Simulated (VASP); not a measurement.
# ScSiGe (ScSiGe in the AlB2 type) (P-6m2) in VASP: further runs

ScSiGe (ScSiGe in the AlB2 type) is run at these levels: LDA; tasks: single point, relaxation of cell and atoms.

All numbers are computed with VASP 6.6.1; they aren't measurements. Logs are shortened: lines on timing, memory, paths and dates and some standing lists are left out, and cuts for length are marked.

## (1) The cell of the first run

Symmetry: P-6m2, No. 187, hexagonal system. Conventional cell: a = 4.114 Å, b = 4.114 Å, c = 3.510 Å, α = 90.00°, β = 90.00°, γ = 120.00°. Sc (site symmetry -6m2) has 6 Si at 2.95 Å and 6 Ge at 2.95 Å and 2 Sc at 3.51 Å within 3.9 Å. Si (site symmetry -6m2) has 3 Ge at 2.38 Å and 6 Sc at 2.95 Å within 3.1 Å. Ge (site symmetry -6m2) has 3 Si at 2.38 Å and 6 Sc at 2.95 Å within 3.1 Å.

## (2) Single point, LDA

File INCAR:

```
SYSTEM = ScSiGe
PREC = Accurate
ENCUT = 520
EDIFF = 1E-7
ISMEAR = 0
SIGMA = 0.1
LREAL = .False.
LASPH = .True.
NELM = 60
ALGO = Normal
ISIF = 2
LWAVE = .False.
LCHARG = .False.
GGA = CA
NBANDS = 22
```

File KPOINTS:

```
regular mesh
0
Gamma
  9 9 8
  0 0 0
```

File POSCAR:

```
ScSiGe
1.0
    4.1140340143     -0.0000028240      0.0000000000
   -2.0570145615      3.5628593804      0.0000000000
    0.0000000000      0.0000000000      3.5104330030
Sc Si Ge
1 1 1
Direct
    0.0000000000      0.0000000000      0.0000000000
    0.3333333333      0.6666666667      0.5000000000
    0.6666666667      0.3333333333      0.5000000000
```

Potentials or basis: VASP PAW LDA potentials, release 64 (Sc_sv, Si, Ge_d).

Command:

```sh
$ cat potpaw_LDA.64/Sc_sv/POTCAR potpaw_LDA.64/Si/POTCAR potpaw_LDA.64/Ge_d/POTCAR > POTCAR
$ mpirun -np 1 vasp_std > vasp.out
```

OUTCAR:

```text
SYSTEM = ScSiGe
   PREC = Accurate
   ENCUT = 520
   EDIFF = 1E-7
   ISMEAR = 0
   LREAL = .False.
   LASPH = .True.
   NELM = 60
   ISIF = 2
   GGA = CA

 ion  position               nearest neighbor table
   1  0.000  0.000  0.000-   2 2.95   3 2.95   2 2.95   3 2.95   2 2.95   2 2.95   3 2.95   3 2.95
                             3 2.95   3 2.95   2 2.95   2 2.95
   2  0.333  0.667  0.500-   3 2.38   3 2.38   3 2.38   1 2.95   1 2.95   1 2.95   1 2.95   1 2.95
                             1 2.95
   3  0.667  0.333  0.500-   2 2.38   2 2.38   2 2.38   1 2.95   1 2.95   1 2.95   1 2.95   1 2.95
                             1 2.95

  LATTYP: Found a hexagonal cell.
 ALAT       =     4.1140340143
 C/A-ratio  =     0.8532824451

  Lattice vectors:

 A1 = (   4.1140340143,  -0.0000028240,   0.0000000000)
 A2 = (  -2.0570145615,   3.5628593804,   0.0000000000)
 A3 = (   0.0000000000,   0.0000000000,   3.5104330030)

Analysis of symmetry for initial positions (statically):
=====================================================================
 Subroutine PRICEL returns:
 Original cell was already a primitive cell.

 Routine SETGRP: Setting up the symmetry group for a
 hexagonal supercell.

 Subroutine GETGRP returns: Found 12 space group operations
 (whereof 12 operations were pure point group operations)
 out of a pool of 24 trial point group operations.

The static configuration has the point symmetry D_3h.

Analysis of symmetry for dynamics (positions and initial velocities):
=====================================================================
 Subroutine PRICEL returns:
 Original cell was already a primitive cell.

 Routine SETGRP: Setting up the symmetry group for a
 hexagonal supercell.

 Subroutine GETGRP returns: Found 12 space group operations
 (whereof 12 operations were pure point group operations)
 out of a pool of 24 trial point group operations.

The dynamic configuration has the point symmetry D_3h.

 Subroutine INISYM returns: Found 12 space group operations
 (whereof 12 operations are pure point group operations),
 and found     1 'primitive' translations

----------------------------------------------------------------------------------------

                                     Primitive cell

  volume of cell :      51.4549

  direct lattice vectors                    reciprocal lattice vectors
     4.114034014 -0.000002824  0.000000000     0.243070522  0.140336609  0.000000000
    -2.057014561  3.562859380  0.000000000     0.000000193  0.280673552  0.000000000
[... 83 lines left out ...]
   LSORBIT =      F    spin-orbit coupling
   LASPH  =      T    aspherical Exc in radial PAW
   ENCUT  =  520.0 eV  38.22 Ry    6.18 a.u.   7.65  7.65  6.53*2*pi/ulx,y,z
   NELM   =     60;   NELMIN=  2; NELMDL= -5     # of ELM steps
   EDIFF  = 0.1E-06   stopping-criterion for ELM
   LREAL  =      F    real-space projection
   EDIFFG = 0.1E-05   stopping-criterion for IOM
   NSW    =      0    number of steps for IOM
   IBRION =     -1    ionic relax: 0-MD 1-quasi-New 2-CG
   NFREE  =      0    steps in history (QN), initial steepest desc. (CG)
   ISIF   =      2    stress and relaxation
   ISYM   =      2    0-nonsym 1-usesym 2-fastsym
   POTIM  = 0.5000    time-step for ionic-motion
   TEBEG  =    0.0;   TEEND  =   0.0 temperature during run
   PSTRESS=    0.0 pullay stress
   NELECT =      29.0000    total number of electrons
   NUPDOWN=      -1.0000    fix difference up-down
   EMIN   =  10.00;   EMAX   =-10.00  energy-range for DOS
   EFERMI =   0.00;   METHOD = LEGACY
   ISMEAR =     0;   SIGMA  =   0.10  broadening in eV -4-tet -1-fermi 0-gaus
   EFERMI_NEDOS =   21; number of points for ismear=-14 and -15
   IALGO  =     38    algorithm
   IMIX   =      4    mixing-type and parameters
     AMIX     =   0.40;   BMIX     =  1.00
     AMIX_MAG =   1.60;   BMIX_MAG =  1.00
  volume/ion in A,a.u.               =      17.15       115.75
  Fermi-wavevector in a.u.,A,eV,Ry     =   1.352275  2.555430 24.880276  1.828649
  Thomas-Fermi vector in A             =   2.479628
   LORBIT       =      0    0 simple, 1 ext, 2 COOP (PROOUT), +10 PAW based schemes
   GGA     = CA    functional components
   LHFCALC =     F    Hartree Fock is set to
   AEXX    =    0.0000 exact exchange contribution
   IVDW    =     0    specifies the selected vdW correction
   LEPSILON=     F    determine dielectric tensor
   LRPA    =     F    only Hartree local field effects (RPA)
 non-spin polarized calculation
 Gauss-broadening in eV      SIGMA  =   0.10
  energy-cutoff  :      520.00
  volume of cell :       51.45
 maximum number of plane-waves:      1406
 NGX is ok and might be reduce to    32
   NGX = 15   NGY = 15   NGZ = 13

 number of electron      29.0000002 magnetization

 Free energy of the ion-electron system (eV)
  ---------------------------------------------------
  ext. energy  EPLUGINS =         0.00000000
  ---------------------------------------------------
  free energy    TOTEN  =       -19.01331041 eV

  energy without entropy =      -19.00500637  energy(sigma->0) =      -19.00915839

 E-fermi :   7.4481     XC(G=0): -11.3890

 val. band max:        7.3898279083   @ k =   0.1111   0.1111   0.3750
 cond. band min:       7.4567576580   @ k =   0.3333   0.1111   0.2500
 fundamental gap:      0.0669297497
 Fermi energy:         7.4480945971

 k-point     1 :       0.0000    0.0000    0.0000
  band No.  band energies     occupation
      1     -41.7215      2.00000
      2     -20.7405      2.00000
      3     -20.7405      2.00000
      4     -20.6362      2.00000
      5     -17.4322      2.00000
      6     -17.4322      2.00000
[... 589 lines left out ...]
     21      12.8087      0.00000
     22      12.8292      0.00000

 [... further k-points ...]
[... 5 lines left out ...]
  --------------------------------------------------------------------------------------
  -------------------------------------------------------------------------------------
  Total        0.0710221      0.0710221      0.0595589     -0.0000000      0.0000000      0.0000000
  in kB        2.2114500      2.2114500      1.8545145     -0.0000000      0.0000000      0.0000000
  external PRESSURE =       2.0924715 kB  Pullay stress =       0.0000000 kB

 VOLUME and BASIS-vectors are now :
 -----------------------------------------------------------------------------
  energy-cutoff  :      520.00
  volume of cell :       51.45
      direct lattice vectors                 reciprocal lattice vectors
     4.114034014 -0.000002824  0.000000000     0.243070522  0.140336609  0.000000000
    -2.057014561  3.562859380  0.000000000     0.000000193  0.280673552  0.000000000
     0.000000000  0.000000000  3.510433003     0.000000000  0.000000000  0.284865143

 POSITION                                       TOTAL-FORCE (eV/Angst)
 -----------------------------------------------------------------------------------
      0.00000      0.00000      0.00000         0.000000     -0.000000      0.000000
      0.00000      2.37524      1.75522        -0.000000     -0.000000      0.000000
      2.05702      1.18762      1.75522         0.000000      0.000000      0.000000
 -----------------------------------------------------------------------------------
    total drift:                                0.000002     -0.000001      0.000000

  FREE ENERGIE OF THE ION-ELECTRON SYSTEM (eV)
  ---------------------------------------------------
  free  energy   TOTEN  =       -19.0133104083 eV

  energy  without entropy=      -19.0050063691  energy(sigma->0) =      -19.00915839
```

OSZICAR:

```text
N       E                     dE             d eps       ncg     rms          rms(c)
DAV:   1     0.243334037330E+03    0.24333E+03   -0.13128E+04  2792   0.247E+03
DAV:   2     0.820413057040E+01   -0.23513E+03   -0.22782E+03  2656   0.611E+02
DAV:   3    -0.196110613534E+02   -0.27815E+02   -0.27137E+02  3420   0.156E+02
DAV:   4    -0.207546535295E+02   -0.11436E+01   -0.11368E+01  3442   0.315E+01
DAV:   5    -0.207946134409E+02   -0.39960E-01   -0.39931E-01  3650   0.646E+00    0.873E+00
DAV:   6    -0.190575708029E+02    0.17370E+01   -0.36530E+00  4006   0.539E+01    0.295E+00
DAV:   7    -0.190365482073E+02    0.21023E-01   -0.36262E-01  3436   0.605E+00    0.187E+00
DAV:   8    -0.190135807309E+02    0.22967E-01   -0.40390E-02  4196   0.196E+00    0.225E-01
DAV:   9    -0.190133774452E+02    0.20329E-03   -0.25619E-03  4040   0.665E-01    0.132E-01
DAV:  10    -0.190133479488E+02    0.29496E-04   -0.58775E-04  4094   0.332E-01    0.443E-02
DAV:  11    -0.190133241593E+02    0.23789E-04   -0.26755E-04  3680   0.220E-01    0.289E-02
DAV:  12    -0.190133104356E+02    0.13724E-04   -0.43615E-05  3674   0.844E-02    0.685E-03
DAV:  13    -0.190133104566E+02   -0.21064E-07   -0.23189E-06  3802   0.166E-02    0.272E-03
DAV:  14    -0.190133104083E+02    0.48356E-07   -0.16217E-07  2880   0.497E-03
   1 F= -.19013310E+02 E0= -.19009158E+02  d E =-.830404E-02
```

Wall time 30 s (1 thread of Intel Xeon 6975P-C (Granite Rapids), shared host); peak memory 0.2 GiB.

Results:

```yaml
Free_energy: -19.0133 eV
Pressure: 0.2 GPa
```

Levels at points of the mesh, in eV from the Fermi level:
```csv
k point,band 12,band 13,band 14,band 15,band 16,band 17
"(0.00, 0.00, 0.00)",-3.63,-2.27,-0.90,-0.88,0.89,0.89
"(0.00, 0.00, 0.50)",-2.16,-2.16,-1.23,-1.23,-0.62,0.31
```

## (3) Single point, LDA

File INCAR:

```
  PREC = Accurate
  ENCUT = 520
  EDIFF = 1E-7
  ISMEAR = 1
  SIGMA = 0.2
  LREAL = False
  LASPH = True
  NELM = 100
  ALGO = Normal
  ISIF = 2
  LWAVE = False
  LCHARG = True
  GGA = CA
  LELF = True
  LVHAR = True
  NBANDS = 22
```

File KPOINTS:

```
regular mesh
0
Gamma
  9 9 8
```

File POSCAR:

```
ScSiGe
1.0
    4.1130449042     -0.0000028233      0.0000000000
   -2.0565200070      3.5620027856      0.0000000000
    0.0000000000      0.0000000000      3.5120133401
Sc Si Ge
1 1 1
Direct
    0.0000000000      0.0000000000      0.0000000000
    0.3333333333      0.6666666667      0.5000000000
    0.6666666667      0.3333333333      0.5000000000
```

Potentials or basis: VASP PAW LDA potentials, release 64 (Sc_sv, Si, Ge_d).

Command:

```sh
$ cat potpaw_LDA.64/Sc_sv/POTCAR potpaw_LDA.64/Si/POTCAR potpaw_LDA.64/Ge_d/POTCAR > POTCAR
$ mpirun -np 1 vasp_std > vasp.out
```

OUTCAR:

```text
PREC = Accurate
   ENCUT = 520
   EDIFF = 1E-7
   ISMEAR = 1
   LREAL = False
   LASPH = True
   NELM = 100
   ISIF = 2
   GGA = CA

 ion  position               nearest neighbor table
   1  0.000  0.000  0.000-   2 2.95   3 2.95   2 2.95   3 2.95   2 2.95   2 2.95   3 2.95   3 2.95
                             3 2.95   3 2.95   2 2.95   2 2.95
   2  0.333  0.667  0.500-   3 2.37   3 2.37   3 2.37   1 2.95   1 2.95   1 2.95   1 2.95   1 2.95
                             1 2.95
   3  0.667  0.333  0.500-   2 2.37   2 2.37   2 2.37   1 2.95   1 2.95   1 2.95   1 2.95   1 2.95
                             1 2.95

  LATTYP: Found a hexagonal cell.
[... 792 lines left out ...]

 [... further k-points ...]
[... 5 lines left out ...]
  --------------------------------------------------------------------------------------
  -------------------------------------------------------------------------------------
  Total        0.0694125      0.0694125      0.0598567      0.0000000      0.0000000      0.0000000
  in kB        2.1613962      2.1613962      1.8638454      0.0000000      0.0000000      0.0000000
  external PRESSURE =       2.0622126 kB  Pullay stress =       0.0000000 kB

 VOLUME and BASIS-vectors are now :
 -----------------------------------------------------------------------------
  energy-cutoff  :      520.00
  volume of cell :       51.45
      direct lattice vectors                 reciprocal lattice vectors
     4.113044904 -0.000002823  0.000000000     0.243128976  0.140370357  0.000000000
    -2.056520007  3.562002786  0.000000000     0.000000193  0.280741048  0.000000000
     0.000000000  0.000000000  3.512013340     0.000000000  0.000000000  0.284736959

 POSITION                                       TOTAL-FORCE (eV/Angst)
 -----------------------------------------------------------------------------------
      0.00000      0.00000      0.00000        -0.000000     -0.000000      0.000000
      0.00000      2.37467      1.75601        -0.000000      0.000000      0.000000
      2.05652      1.18733      1.75601         0.000000     -0.000000      0.000000
 -----------------------------------------------------------------------------------
    total drift:                                0.000002     -0.000001      0.000000

  FREE ENERGIE OF THE ION-ELECTRON SYSTEM (eV)
  ---------------------------------------------------
  free  energy   TOTEN  =       -19.0093473094 eV

  energy  without entropy=      -19.0080313907  energy(sigma->0) =      -19.00890867
```

OSZICAR:

```text
N       E                     dE             d eps       ncg     rms          rms(c)
DAV:   1     0.248913962474E+03    0.24891E+03   -0.13044E+04  2782   0.249E+03
DAV:   2     0.886753752501E+01   -0.24005E+03   -0.23294E+03  2648   0.624E+02
DAV:   3    -0.196085431748E+02   -0.28476E+02   -0.27760E+02  3522   0.159E+02
DAV:   4    -0.207510993836E+02   -0.11426E+01   -0.11300E+01  3410   0.312E+01
DAV:   5    -0.207933937764E+02   -0.42294E-01   -0.42280E-01  3808   0.656E+00    0.873E+00
DAV:   6    -0.190537985751E+02    0.17396E+01   -0.36812E+00  4004   0.541E+01    0.295E+00
DAV:   7    -0.190327694689E+02    0.21029E-01   -0.36185E-01  3464   0.597E+00    0.188E+00
DAV:   8    -0.190096007029E+02    0.23169E-01   -0.39069E-02  4144   0.191E+00    0.219E-01
DAV:   9    -0.190094085782E+02    0.19212E-03   -0.22284E-03  4006   0.605E-01    0.133E-01
DAV:  10    -0.190093710129E+02    0.37565E-04   -0.43964E-04  4118   0.284E-01    0.377E-02
DAV:  11    -0.190093583016E+02    0.12711E-04   -0.18641E-04  3664   0.186E-01    0.270E-02
DAV:  12    -0.190093474942E+02    0.10807E-04   -0.36892E-05  3684   0.771E-02    0.632E-03
DAV:  13    -0.190093473705E+02    0.12374E-06   -0.21729E-06  3714   0.175E-02    0.289E-03
DAV:  14    -0.190093473094E+02    0.61088E-07   -0.20317E-07  3172   0.603E-03
   1 F= -.19009347E+02 E0= -.19008909E+02  d E =-.131592E-02
```

stdout:

```text
POSCAR found type information on POSCAR ScSiGe
 POSCAR found :  3 types and       3 ions
 scaLAPACK will be used
 LDA part: xc-table for (Slater(with rela. corr.)+CA(PZ))
 , standard interpolation
 POSCAR, INCAR and KPOINTS ok, starting setup
 FFT: planning ... GRIDC
 FFT: planning ... GRID_SOFT
 FFT: planning ... GRID
 WAVECAR not read
 entering main loop
```

It took 30 s on 1 thread of Intel Xeon 6975P-C (Granite Rapids), shared host; peak memory 0.2 GiB.

What came out:

```
Free energy : -19.0093 eV
Pressure    : 0.2 GPa
```

(Part 1 of 2 ends here.)
